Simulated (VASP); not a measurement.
These are PBEsol GGA with spin-orbit coupling, VASP's PBE PAW potentials (set 64) (plane waves; VASP 6.6.1) values and carry that method's errors.

Input for VASP

**KPOINTS**
```
Regular mesh
0
Gamma
6 6 6
```

**INCAR**
```
SYSTEM=EuN
PREC=Accurate; ENCUT=400; LREAL=F
LASPH=T
EDIFF=1E-6; NELM=100; ALGO=Normal
LMAXMIX=6
ISMEAR=0; SIGMA=0.272
GGA=PS; GGA_COMPAT=F
MAGMOM=0.0 0.0 7.0 0.0 0.0 0.0
LSORBIT=T; LNONCOLLINEAR=T
ISIF=2
LWAVE=F; LCHARG=F; LORBIT=11
```

**POSCAR**
```
EuN
1
    0.0000000000     2.5070000000     2.5070000000
    2.5070000000     0.0000000000     2.5070000000
    2.5070000000     2.5070000000     0.0000000000
Eu N
1 1
Direct
  0.0000000000   0.0000000000   0.0000000000
  0.5000000000   0.5000000000   0.5000000000
```

POTCAR, in this order: Eu N (PBE.64 set). Program: vasp_ncl.

Output of the run:

File OUTCAR:
```
 ion  position               nearest neighbor table
   1  0.000  0.000  0.000-   2 2.51   2 2.51   2 2.51   2 2.51   2 2.51   2 2.51
   2  0.500  0.500  0.500-   1 2.51   1 2.51   1 2.51   1 2.51   1 2.51   1 2.51
  LATTYP: Found a face centered cubic cell.
 ALAT       =     5.0140000000
 Subroutine PRICEL returns:
 Original cell was already a primitive cell.
 Subroutine GETGRP returns: Found 48 space group operations
The static configuration has the point symmetry O_h .
The dynamic configuration has the point symmetry O_h .
 Subroutine GETGRP returns: Found  8 space group operations
The overall configuration has the point symmetry C_4h.
 Subroutine INISYM returns: Found  8 space group operations
 Subroutine IBZKPT returns following result:
 Found     36 irreducible k-points:

 Following reciprocal coordinates:
            Coordinates               Weight
  0.000000  0.000000  0.000000      1.000000
  0.166667  0.000000  0.000000      8.000000
  0.333333  0.000000  0.000000      8.000000
  0.500000  0.000000  0.000000      4.000000
  0.166667  0.166667  0.000000      2.000000
  0.000000  0.166667  0.166667      4.000000
  0.333333  0.166667  0.000000      8.000000
...
```

**OSZICAR**
```
...
DAV:   1     0.154245228124E+03    0.15425E+03   -0.63774E+03  3974   0.378E+03
DAV:   2     0.144244587075E+02   -0.13982E+03   -0.11349E+03  3584   0.426E+02
DAV:   3    -0.196058632274E+02   -0.34030E+02   -0.31895E+02  3938   0.172E+02
DAV:   4    -0.238249321905E+02   -0.42191E+01   -0.41486E+01  5118   0.548E+01
DAV:   5    -0.243382297545E+02   -0.51330E+00   -0.50981E+00  5352   0.207E+01    0.548E+01
DAV:   6    -0.328421781732E+02   -0.85039E+01   -0.54947E+01  4052   0.171E+02    0.207E+02
DAV:   7    -0.233754759432E+02    0.94667E+01   -0.18077E+01  4354   0.896E+01    0.115E+02
DAV:   8    -0.225665016086E+02    0.80897E+00   -0.41975E+00  5168   0.477E+01    0.589E+01
DAV:   9    -0.236836964953E+02   -0.11172E+01   -0.46667E+00  4194   0.685E+01    0.466E+01
DAV:  10    -0.232124738715E+02    0.47122E+00   -0.32876E+00  4936   0.329E+01    0.650E+01
DAV:  11    -0.221638652949E+02    0.10486E+01   -0.37394E+00  5352   0.246E+01    0.973E+01
DAV:  12    -0.234010801189E+02   -0.12372E+01   -0.50222E+00  5132   0.377E+01    0.817E+01
DAV:  13    -0.252629368615E+02   -0.18619E+01   -0.21859E+00  4454   0.347E+01    0.643E+01
DAV:  14    -0.230066685571E+02    0.22563E+01   -0.32831E+00  4872   0.359E+01    0.383E+01
DAV:  15    -0.223762171462E+02    0.63045E+00   -0.84440E-01  5086   0.154E+01    0.367E+01
DAV:  16    -0.224071220384E+02   -0.30905E-01   -0.23902E-01  4934   0.921E+00    0.335E+01
DAV:  17    -0.225237734637E+02   -0.11665E+00   -0.65526E-01  4034   0.188E+01    0.283E+01
DAV:  18    -0.230285248528E+02   -0.50475E+00   -0.10158E+00  4342   0.257E+01    0.208E+01
DAV:  19    -0.232264721997E+02   -0.19795E+00   -0.22523E-01  5380   0.115E+01    0.198E+01
DAV:  20    -0.230102129177E+02    0.21626E+00   -0.10688E-01  5110   0.798E+00    0.267E+01
DAV:  21    -0.230524072723E+02   -0.42194E-01   -0.21768E-02  5432   0.205E+00    0.269E+01
DAV:  22    -0.231392319628E+02   -0.86825E-01   -0.12089E-02  4390   0.296E+00    0.253E+01
DAV:  23    -0.232089814796E+02   -0.69750E-01   -0.17125E-02  5070   0.380E+00    0.220E+01
DAV:  24    -0.232564841716E+02   -0.47503E-01   -0.25298E-02  4170   0.467E+00    0.170E+01
DAV:  25    -0.232633179927E+02   -0.68338E-02   -0.12457E-02  5392   0.153E+00    0.152E+01
DAV:  26    -0.232646672013E+02   -0.13492E-02   -0.46624E-03  5172   0.515E-01    0.149E+01
DAV:  27    -0.232648397768E+02   -0.17258E-03   -0.61638E-04  5144   0.191E-01    0.146E+01
DAV:  28    -0.232648534720E+02   -0.13695E-04   -0.35156E-05  4076   0.510E-02    0.146E+01
DAV:  29    -0.232647977547E+02    0.55717E-04   -0.87151E-06  4632   0.318E-02    0.146E+01
DAV:  30    -0.232660778392E+02   -0.12801E-02   -0.60629E-04  3898   0.586E-01    0.139E+01
DAV:  31    -0.232659816557E+02    0.96184E-04   -0.17202E-03  4256   0.999E-01    0.122E+01
DAV:  32    -0.232646021398E+02    0.13795E-02   -0.12639E-03  4946   0.509E-01    0.109E+01
DAV:  33    -0.232643932784E+02    0.20886E-03   -0.93565E-04  3632   0.282E-01    0.998E+00
DAV:  34    -0.232636774204E+02    0.71586E-03   -0.19835E-03  3824   0.459E-01    0.840E+00
DAV:  35    -0.232630114598E+02    0.66596E-03   -0.21385E-03  3930   0.486E-01    0.746E+00
DAV:  36    -0.232632310158E+02   -0.21956E-03   -0.19009E-03  4158   0.647E-01    0.648E+00
DAV:  37    -0.232625392040E+02    0.69181E-03   -0.22761E-03  4356   0.974E-01    0.450E+00
DAV:  38    -0.232617916602E+02    0.74754E-03   -0.17170E-03  4766   0.847E-01    0.307E+00
DAV:  39    -0.232617877757E+02    0.38845E-05   -0.22645E-03  4158   0.740E-01    0.282E+00
DAV:  40    -0.232617874660E+02    0.30967E-06   -0.85907E-04  5344   0.477E-01    0.231E+00
DAV:  41    -0.232617620971E+02    0.25369E-04   -0.56492E-04  4544   0.321E-01    0.201E+00
DAV:  42    -0.232617812916E+02   -0.19194E-04   -0.23705E-04  4920   0.121E-01    0.212E+00
DAV:  43    -0.232617936665E+02   -0.12375E-04   -0.41924E-05  4668   0.696E-02    0.220E+00
DAV:  44    -0.232617857000E+02    0.79665E-05   -0.77190E-05  3476   0.801E-02    0.218E+00
DAV:  45    -0.232617845290E+02    0.11710E-05   -0.62866E-04  3492   0.230E-01    0.193E+00
DAV:  46    -0.232617965779E+02   -0.12049E-04   -0.77298E-04  3482   0.260E-01    0.157E+00
DAV:  47    -0.232617248755E+02    0.71702E-04   -0.10404E-03  3188   0.260E-01    0.119E+00
DAV:  48    -0.232617852576E+02   -0.60382E-04   -0.54329E-04  3064   0.201E-01    0.991E-01
DAV:  49    -0.232617421835E+02    0.43074E-04   -0.15232E-03  2838   0.309E-01    0.727E-01
DAV:  50    -0.232617636920E+02   -0.21508E-04   -0.12965E-03  3268   0.289E-01    0.636E-01
DAV:  51    -0.232617572720E+02    0.64200E-05   -0.13315E-03  2888   0.310E-01    0.502E-01
DAV:  52    -0.232617197045E+02    0.37568E-04   -0.11080E-03  2916   0.272E-01    0.461E-01
DAV:  53    -0.232617727424E+02   -0.53038E-04   -0.17781E-03  2830   0.328E-01    0.445E-01
DAV:  54    -0.232617658643E+02    0.68781E-05   -0.87549E-04  2918   0.241E-01    0.432E-01
DAV:  55    -0.232617250054E+02    0.40859E-04   -0.16879E-03  2824   0.305E-01    0.406E-01
DAV:  56    -0.232617445385E+02   -0.19533E-04   -0.74693E-04  3412   0.228E-01    0.407E-01
DAV:  57    -0.232617532298E+02   -0.86913E-05   -0.10205E-03  2802   0.251E-01    0.361E-01
DAV:  58    -0.232617385215E+02    0.14708E-04   -0.17248E-03  2824   0.326E-01    0.358E-01
DAV:  59    -0.232617426748E+02   -0.41533E-05   -0.37798E-04  3216   0.175E-01    0.318E-01
DAV:  60    -0.232617095331E+02    0.33142E-04   -0.48689E-04  2816   0.176E-01    0.274E-01
DAV:  61    -0.232617465789E+02   -0.37046E-04   -0.92983E-04  2980   0.263E-01    0.245E-01
DAV:  62    -0.232617163044E+02    0.30275E-04   -0.79336E-04  2940   0.249E-01    0.228E-01
DAV:  63    -0.232617241156E+02   -0.78113E-05   -0.66183E-04  2822   0.211E-01    0.199E-01
DAV:  64    -0.232617270429E+02   -0.29273E-05   -0.11185E-03  2808   0.265E-01    0.193E-01
DAV:  65    -0.232617098414E+02    0.17202E-04   -0.29843E-04  3578   0.173E-01    0.178E-01
DAV:  66    -0.232617047061E+02    0.51353E-05   -0.62600E-04  2806   0.192E-01    0.176E-01
DAV:  67    -0.232616873059E+02    0.17400E-04   -0.24916E-04  2946   0.122E-01    0.169E-01
DAV:  68    -0.232616888779E+02   -0.15719E-05   -0.12071E-04  2926   0.973E-02    0.159E-01
DAV:  69    -0.232617105789E+02   -0.21701E-04   -0.41392E-04  2810   0.154E-01    0.140E-01
DAV:  70    -0.232616888683E+02    0.21711E-04   -0.25981E-04  2876   0.130E-01    0.132E-01
DAV:  71    -0.232617599160E+02   -0.71048E-04   -0.91321E-04  2784   0.242E-01    0.151E-01
DAV:  72    -0.232617322685E+02    0.27648E-04   -0.61180E-04  2932   0.206E-01    0.175E-01
DAV:  73    -0.232617262593E+02    0.60092E-05   -0.54363E-04  2958   0.201E-01    0.148E-01
DAV:  74    -0.232617119502E+02    0.14309E-04   -0.12927E-04  3266   0.106E-01    0.160E-01
DAV:  75    -0.232617264326E+02   -0.14482E-04   -0.26868E-04  2796   0.129E-01    0.145E-01
DAV:  76    -0.232617345133E+02   -0.80807E-05   -0.79145E-04  2812   0.226E-01    0.142E-01
DAV:  77    -0.232617191650E+02    0.15348E-04   -0.24239E-04  3350   0.154E-01    0.962E-02
DAV:  78    -0.232617009608E+02    0.18204E-04   -0.32835E-04  2806   0.155E-01    0.755E-02
DAV:  79    -0.232617053819E+02   -0.44210E-05   -0.42128E-04  2778   0.169E-01    0.755E-02
DAV:  80    -0.232616958505E+02    0.95314E-05   -0.28414E-04  2806   0.133E-01    0.607E-02
DAV:  81    -0.232616916110E+02    0.42395E-05   -0.15330E-04  2840   0.115E-01    0.444E-02
DAV:  82    -0.232616818919E+02    0.97191E-05   -0.11411E-04  2798   0.900E-02    0.518E-02
DAV:  83    -0.232616832860E+02   -0.13941E-05   -0.67297E-05  2836   0.699E-02    0.471E-02
DAV:  84    -0.232616814434E+02    0.18426E-05   -0.91894E-05  2798   0.761E-02    0.471E-02
DAV:  85    -0.232616808746E+02    0.56880E-06   -0.42866E-05  2962   0.576E-02    0.360E-02
DAV:  86    -0.232617012852E+02   -0.20411E-04   -0.19380E-04  2790   0.114E-01    0.222E-02
DAV:  87    -0.232616801747E+02    0.21111E-04   -0.17274E-04  2836   0.102E-01    0.160E-02
DAV:  88    -0.232616787038E+02    0.14709E-05   -0.16380E-05  3452   0.462E-02    0.196E-02
DAV:  89    -0.232616792027E+02   -0.49891E-06   -0.18676E-06  2662   0.143E-02
   1 F= -.23261679E+02 E0= -.23201437E+02  d E =-.120485E+00  mag=     0.0000     0.0000     5.9631
```

File OUTCAR:
```
------------------------ aborting loop because EDIFF is reached ----------------------------------------
  FORCE on cell =-STRESS in cart. coord.  units (eV):
  Direction    XX          YY          ZZ          XY          YZ          ZX
  --------------------------------------------------------------------------------------
  Total       -1.2600809     -1.2600809     -1.2506658      0.0000019      0.0000000      0.0000000
  in kB      -64.0642897    -64.0642897    -63.5856143      0.0000965      0.0000000      0.0000000
  external PRESSURE =     -63.9047312 kB  Pullay stress =       0.0000000 kB
  volume of cell :       31.51
      direct lattice vectors                 reciprocal lattice vectors
     0.000000000  2.507000000  2.507000000    -0.199441564  0.199441564  0.199441564
     2.507000000  0.000000000  2.507000000     0.199441564 -0.199441564  0.199441564
     2.507000000  2.507000000  0.000000000     0.199441564  0.199441564 -0.199441564
 POSITION                                       TOTAL-FORCE (eV/Angst)
 -----------------------------------------------------------------------------------
      0.00000      0.00000      0.00000        -0.000000      0.000000     -0.000000
      2.50700      2.50700      2.50700         0.000000     -0.000000      0.000000
 -----------------------------------------------------------------------------------
    total drift:                                0.000000     -0.000000     -0.000000
  FREE ENERGIE OF THE ION-ELECTRON SYSTEM (eV)
  ---------------------------------------------------
  free  energy   TOTEN  =       -23.2616792027 eV

  energy  without entropy=      -23.1411938995  energy(sigma->0) =      -23.20143655

 total charge

# of ion       s       p       d       f       tot
--------------------------------------------------
    1        2.049   5.772   0.586   6.263  14.670
    2        1.269   2.290   0.000   0.000   3.559
--------------------------------------------------
tot          3.318   8.062   0.586   6.263  18.229

 magnetization (x)

# of ion       s       p       d       f       tot
--------------------------------------------------
    1        0.000   0.000   0.000   0.000   0.000
    2        0.000   0.000   0.000   0.000   0.000
--------------------------------------------------
tot          0.000   0.000   0.000   0.000   0.000

 magnetization (y)

# of ion       s       p       d       f       tot
--------------------------------------------------
    1        0.000   0.000   0.000   0.000   0.000
    2        0.000   0.000   0.000   0.000   0.000
--------------------------------------------------
tot          0.000   0.000   0.000   0.000   0.000

 magnetization (z)

# of ion       s       p       d       f       tot
--------------------------------------------------
    1       -0.006  -0.087   0.103   6.084   6.094
    2       -0.015  -0.273   0.000   0.000  -0.288
--------------------------------------------------
tot         -0.021  -0.360   0.103   6.084   5.806

 Ion:    1  E_soc:     -1.2014325

 Ion:    2  E_soc:     -0.0003919
```
(Selected blocks of OUTCAR.)

OUTCAR:
```
 val. band max:        3.3046055702   @ k =  -0.1667   0.1667   0.0000

 cond. band min:       3.3386793866   @ k =   0.5000   0.1667  -0.3333


 Fermi energy:         3.3116144690

 k-point     1 :       0.0000    0.0000    0.0000
  band No.  band energies     occupation
      1     -37.2941      1.00000
      2     -34.5482      1.00000
      3     -17.5027      1.00000
      4     -16.8299      1.00000
      5     -14.1607      1.00000
      6     -13.1904      1.00000
      7     -12.5834      1.00000
      8     -12.1794      1.00000
      9      -9.4077      1.00000
     10      -9.0632      1.00000
     11       1.8043      1.00000
     12       1.9432      1.00000
     13       1.9665      1.00000
     14       2.4989      0.99999
     15       2.7300      0.99875
     16       2.7469      0.99834
     17       2.7806      0.99712
     18       2.8691      0.98930
     19       2.9796      0.95783
     20       3.0081      0.94273
     21       4.6430      0.00000
     22       4.6911      0.00000
     23       4.7129      0.00000
     24       6.4342      0.00000
     25       6.4670      0.00000
     26       6.5341      0.00000
     27       6.7909      0.00000
     28       7.1157      0.00000
     29       7.2478      0.00000
     30       7.2908      0.00000
     31       7.3444      0.00000
     32       7.3549      0.00000
     33       7.5436      0.00000
     34       7.5629      0.00000
     35       7.5954      0.00000
     36       7.8615      0.00000
     37       7.9389      0.00000
     38       8.0022      0.00000

 k-point     2 :       0.1667    0.0000    0.0000
  band No.  band energies     occupation
      1     -37.2655      1.00000
      2     -34.5118      1.00000
      3     -17.6215      1.00000
      4     -16.9544      1.00000
      5     -14.3609      1.00000
      6     -13.4692      1.00000
      7     -12.8897      1.00000
      8     -12.3515      1.00000
      9      -8.7213      1.00000
     10      -8.5344      1.00000
...
```

At this cut-off the stress carries a Pulay error, which pulls relaxed volumes low.

The structure comes from a measured EuN entry of the Crystallography Open Database, whose conditions weren't checked. The cell was not relaxed at this level. The run is a ferromagnet with its moment along z and no Hubbard U, and it comes out a metal: bands cross the Fermi level, so the printed band maximum and minimum don't bound a gap. A free Eu³⁺ ion has a non-magnetic J = 0 ground state, which this ferromagnetic solution doesn't describe. The k-mesh is coarse (spacing up to 0.36 per Å, 2π included), so the numbers may not be converged in it. The run is one of a series of settings (GGA_COMPAT = .FALSE., ISPIN removed, LNONCOLLINEAR = .TRUE., LSORBIT = .TRUE., MAGMOM = 0.0 0.0 7.0 0.0 0.0 0.0, program vasp_ncl against the base run), some of them coarse on purpose.
